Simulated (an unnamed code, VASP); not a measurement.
# AlN: VASP beside the unnamed code

Wanted: the spread between two codes on one cell, functional and k mesh. The cell is taken from a series of runs on this material, whose earlier steps may have relaxed, scaled, displaced or heated it; both programs get it as it stands.

Calculated with the unnamed code; plane waves, with VASP 6.6.1 beside it; PBE.

**1. The starting structure**

The cell holds 4 atoms: 2 Al and 2 N. Its edges and angles: a = 3.119 Å, b = 3.119 Å, c = 30.400 Å, α = 90.0°, β = 90.0°, γ = 120.0°. Vacuum lies along c.

**2. The unnamed code: G0W0 gap, PBE**

The unnamed code runs on its PAW soft_1 files.

Quasiparticle shifts depend on high empty states and on the cores, so they are the hardest test of two PAW sets.

input.yaml reads:

```yaml
crystal:
  lattice:
    - [3.1192292217, 0.0, 0.0]
    - [-1.5596146108, 2.7013317462, 0.0]
    - [0.0, 0.0, 30.4]
  atoms:
    - { symbol: Al, position: [0.3333333333, 0.6666666667, 0.4410943221] }
    - { symbol: "N", position: [0.6666666667, 0.3333333333, 0.4407651206] }
    - { symbol: Al, position: [0.3333333333, 0.6666666667, 0.5589056779] }
    - { symbol: "N", position: [0.0, 0.0, 0.5592348794] }
  periodic: [true, true, false]
kpoints:
  mp_grid: { grid: [6, 6, 1] }
hamiltonian:
  xc: pbe
  pseudopotentials: { kind: paw, paw: { folder: soft_1 } }
scf:
  occupations: { method: fixed }
  convergence: { dr2_threshold: 1.0e-10 }
gw:
  n_empty_bands: 377
  ecut_chi: 75.0
  qp_bands: [v2, c2]
  qp_kpoints: band_edges
  screening: { model: contour_deformation }
```

Started as:

```console
dft run input.yaml --threads 4 --pin off --max-ram 17510MiB --backend cpu --events-out ev --progress --plain --runs-dir out
```

Numbers of over 12 decimals in the logs are rounded to 6 here.

The log of the run:

```text
Engine: dft, aarch64-unknown-linux-gnu
Pseudopotentials: kind: paw
Pseudopotential: Al, paw, valence charge 3, recommended cutoff 420 eV (normal), soft_1/Al.paw
Pseudopotential: N, paw, valence charge 5, recommended cutoff 420 eV (normal), soft_1/N.paw
Functional definition: PBE
  parameter kappa = 0.804
  parameter beta = 0.066725
  exchange = pbe_x(kappa = kappa, mu = beta*pi^2/3)
  correlation = pbe_c(beta = beta)
Crystal: 4 atoms, lattice volume = 256.153 Å³
Basis set: ecut = 420 eV, 4973 PW (Γ)
Bands: 12, of which v1, the nominal top of the filled ones, is band 8 counted from 1 (7 counted from 0)
Symmetry: 12 space group operations
Space group: P-3m1 (ITA 164), of the structure as read, at distance tolerance 6.4e-5 Å
k-points: 7 of 36
Non-local potential: Al, projectors of the file, l = 0: 2, l = 1: 2, l = 2: 1
Non-local potential: N, projectors of the file, l = 0: 2, l = 1: 2, l = 2: 1
PAW form: soft (Blöchl's): semilocal exchange-correlation on the pseudo side does not see the compensation charge
PAW one-centre angular grid: Al, 110 points (default); XC on 64 Gauss nodes
PAW one-centre angular grid: N, 110 points (default); XC on 64 Gauss nodes
Initial density: superposition of atomic densities (neutral atoms: chi_scale 0, normalization atom)
Initial wavefunctions: pseudopotential atomic-orbital guess
Functional: x = pbe(κ = 0.804, μ = 0.219515), c = pbe(β = 0.066725)
SCF iter   1: F=—  HF=-1853.829744 eV  |F-HF|=—  |Δ(HF+E_count)|=         —  Δρ=8.40e-2  dr2=2.47e1  ethr=3.10e-3  ⟨swp⟩=7.0  Hψ=614  notcnv=0  defer=11
preconditioner: auto → none  [insulator: Δε(μ)=5.261 eV  Ē_g=13.647 eV  n_scr=16 (ndim 8)  ℏωp=9.3 eV  f_vac=0.700  ε∞_Penn≈1.5]
SCF iter   2: F=—  HF=-1848.303034 eV  |F-HF|=—  |Δ(HF+E_count)|=    5.53e0  Δρ=5.79e-2  dr2=6.62e0  ethr=3.10e-3  ⟨swp⟩=5.7  Hψ=395  notcnv=0  defer=14
SCF iter   3: F=—  HF=-1846.529143 eV  |F-HF|=—  |Δ(HF+E_count)|=    1.77e0  Δρ=1.30e-2  dr2=2.98e-1  ethr=3.10e-3  ⟨swp⟩=3.9  Hψ=271  notcnv=0  defer=14
SCF iter   4: F=—  HF=-1846.480796 eV  |F-HF|=—  |Δ(HF+E_count)|=   4.83e-2  Δρ=3.52e-3  dr2=7.13e-2  ethr=1.86e-3  ⟨swp⟩=3.6  Hψ=184  notcnv=0  defer=14
SCF iter   5: F=—  HF=-1846.463321 eV  |F-HF|=—  |Δ(HF+E_count)|=   1.75e-2  Δρ=1.71e-3  dr2=9.98e-3  ethr=4.46e-4  ⟨swp⟩=3.3  Hψ=156  notcnv=0  defer=14
SCF iter   6: F=—  HF=-1846.460785 eV  |F-HF|=—  |Δ(HF+E_count)|=   2.54e-3  Δρ=6.10e-4  dr2=1.44e-3  ethr=6.24e-5  ⟨swp⟩=2.7  Hψ=141  notcnv=0  defer=14
SCF iter   7: F=—  HF=-1846.460306 eV  |F-HF|=—  |Δ(HF+E_count)|=   4.79e-4  Δρ=5.90e-5  dr2=1.70e-5  ethr=8.98e-6  ⟨swp⟩=3.7  Hψ=174  notcnv=0  defer=14
SCF iter   8: F=—  HF=-1846.460301 eV  |F-HF|=—  |Δ(HF+E_count)|=   4.24e-6  Δρ=1.28e-5  dr2=3.63e-7  ethr=1.07e-7  ⟨swp⟩=3.3  Hψ=176  notcnv=0  defer=14
SCF iter   9: F=—  HF=-1846.460301 eV  |F-HF|=—  |Δ(HF+E_count)|=   1.11e-7  Δρ=2.87e-6  dr2=2.57e-8  ethr=2.27e-9  ⟨swp⟩=2.9  Hψ=171  notcnv=0  defer=14
SCF iter  10: F=—  HF=-1846.460301 eV  |F-HF|=—  |Δ(HF+E_count)|=   1.13e-8  Δρ=2.96e-7  dr2=2.95e-10  ethr=1.61e-10  ⟨swp⟩=3.0  Hψ=162  notcnv=0  defer=14
SCF iter  11: F=-1846.460301 eV  HF=-1846.460301 eV  |F-HF|=1.89e-11  |Δ(HF+E_count)|=  8.80e-11  Δρ=4.00e-8  dr2=7.97e-12  ethr=1.00e-12  ⟨swp⟩=11.6  Hψ=659  notcnv=0
SCF 1 converged in 11 iterations: F = -1846.460301 eV  dr2 = 7.97e-12
  greatest PAW one-centre occupation: 0.793 electrons in one spin orbital (limit 2), on the N atom at site 3 (counted from 0), in its partial waves of l = 0
NSCF: frozen V_eff on 7 k-points
G₀W₀ screening: q 1/7
[... further progress lines ...]
SCF converged after 11 iterations
Free energy (F): -1846.460301 eV
Harris-Foulkes:  -1846.460301 eV  (|F-HF|=1.89e-11)
Internal energy: -1846.460301 eV  (E = F + TS)
E sigma→0 (E₀):  -1846.460301 eV
Fermi energy:    -5.388209 eV
--- Per-component energies (eV) ---
  E_band       = -161.609117
  E_kinetic    = 306.600109
  E_local      = -15605.937527  (includes V_loc(G=0)·N_el)
  E_nonlocal   = 90.420683
  E_hartree    = 7652.492315
  E_xc         = -194.835620
  E_vxc        = -209.361575  (∫ρ·V_xc dr)
  E_paw        = -1195.873293  (= ΣΔE_a)
  E_vpaw       = -48.316973  (= ΣTr[D̂ρ^β])
  E_aug_tail   = 0.001758  (compensation charges beyond the density's cutoff)
  E_ewald      = 7100.671275
  E_smearing   = -0.000000  (= −TS)
  E_closure    = -0.000000  (closes the sum)
  Σ components = -1846.460301   (vs F -1846.460301, Δ=0.00e0)
--- Band table (eV; the first three rows and the last of 7) ---
  k-point 0: bands = [... 4 lower, -6.0851, -6.0851, -6.0731, -6.0731, -2.8478, -1.3548 (-1.3549°), -0.1846, 0.2175]
  k-point 1: bands = [... 4 lower, -7.3090, -6.6817, -6.2984, -6.2640, -1.9241, -0.7148 (-0.7149°), 0.2427, 0.8679]
  k-point 2: bands = [... 4 lower, -6.7372, -6.6734, -6.6182, -5.9347, -0.6655, 0.1124, 0.4630, 2.2033]
  k-point 6: bands = [... 4 lower, -8.9793, -8.9793, -5.3882, -5.3882, -0.5838, 1.5037, 2.3543, 2.9333]
  ° read free of the cell's end (the report's vacuum.weakly_bound_levels)
--- G₀W₀: contour deformation, 6 samples at zero and on the imaginary axis and 2 off it, 36 q-points, 377 empty bands' worth ---
  eigenvalues of the whole cell's RPA ε∞ on this k-mesh (on a slab, of 1 + 4πα/V) = 1.1681, 1.7353, 1.7353; static W/v taken at q = 0 is 0.697841
  gw.qp_kpoints: band_edges: 6 of 7 stored k-points solved, in 1 pass; an edge of the gap read off the rows below is read off those points alone
    valence top: of the k-points left out ik 4 came nearest to being solved in a further pass, in band 8 (counted from 1, as in the quasiparticle table): it holds the edge there only if its correction is more favourable than any solved in that band by at least 0.693 eV; those differ by 0.147 eV
    conduction bottom: of the k-points left out ik 4 came nearest to being solved in a further pass, in band 9 (counted from 1, as in the quasiparticle table): it holds the edge there only if its correction is more favourable than any solved in that band by at least 2.084 eV; those differ by 0.177 eV
    ik  band        ε_KS         Σx   Σc(E_QP)       V_xc       Z   E_QP_lin       E_QP  E_QP is
     0     7     -6.0731   -22.1681     3.3601   -17.8368  0.7568    -7.0622    -7.0441  root
     0     8     -6.0731   -22.1681     3.3601   -17.8368  0.7568    -7.0622    -7.0441  root
     0     9     -2.8478    -5.6760    -2.6707    -9.1471  0.8253    -2.0393    -2.0474  root
     0    10     -1.3548    -4.7564    -2.3387    -7.9587  0.8360    -0.4799    -0.4912  root
     1     7     -6.2984   -22.0781     3.4124   -17.6498  0.7549    -7.3348    -7.3142  root
     1     8     -6.2640   -22.1238     3.4043   -17.7128  0.7552    -7.2907    -7.2707  root
     1     9     -1.9241    -5.8085    -2.6624    -9.3217  0.8193    -1.0631    -1.0733  root
     1    10     -0.7148    -4.1837    -2.2143    -7.2239  0.8380     0.1223     0.1111  root
     2     7     -6.6182   -22.0592     3.4880   -17.5054  0.7521    -7.7078    -7.6840  root
     2     8     -5.9347   -18.7590     2.8701   -14.7706  0.7501    -7.0814    -7.0530  root
     2     9     -0.6655    -6.1843    -3.2931   -10.4551  0.7966     0.3290     0.3121  root
     2    10      0.1124    -4.2720    -2.8593    -8.0378  0.8189     1.0340     1.0189  root
     3     7     -5.8030   -18.9305     2.9004   -14.9163  0.7495    -6.9451    -6.9168  root
     3     8     -5.5883   -19.1005     2.8212   -15.2123  0.7519    -6.6797    -6.6553  root
     3     9     -1.0611    -4.8208    -3.3183    -8.9776  0.8077    -0.2114    -0.2227  root
     3    10      0.2256    -4.3578    -3.3397    -8.6313  0.8135     1.1743     1.1594  root
     5     7     -5.9488   -18.4734     2.8524   -14.4766  0.7497    -7.1236    -7.0932  root
     5     8     -5.5152   -19.3234     2.8373   -15.4381  0.7519    -6.5863    -6.5632  root
     5     9     -0.6143    -5.3988    -3.3912    -9.6969  0.7977     0.3070     0.2925  root
     5    10      0.7469    -4.2124    -3.2568    -8.4032  0.8069     1.6987     1.6809  root
     6     7     -5.3882   -19.4870     2.8368   -15.6193  0.7521    -6.4410    -6.4190  root
     6     8     -5.3882   -19.4870     2.8368   -15.6193  0.7521    -6.4410    -6.4190  root
     6     9     -0.5838    -4.5005    -3.5501    -8.8843  0.8001     0.2626     0.2498  root
     6    10      1.5037    -4.2831    -3.6593    -8.9230  0.7862     2.5079     2.4842  root
```

It took 60 s on 4 threads of Arm Neoverse V1, shared host; peak memory 1.8 GiB.

In the SCF lines HF is the Harris–Foulkes energy and dr2 the Hartree energy of the density residual, in eV; the loop may stop once dr2 is under the threshold and the program's other checks hold. Hψ counts applications of the Hamiltonian.

[end of part 1 of 2]

[Lines on the potential files, build, host, timing and source positions are cut from VASP's logs without a mark.]

[Logs are printed without paths, hosts, clocks, repeated set-up lines and the standing remarks that a program may print on its own settings, such as how far it seeks lower states.]

[Hosts, paths, dates, database ids (printed as entryN), source tags and the programs' standing remarks are cut or masked in the printed files.]

[VASP runs that did not converge can be left out without a line of their own.]
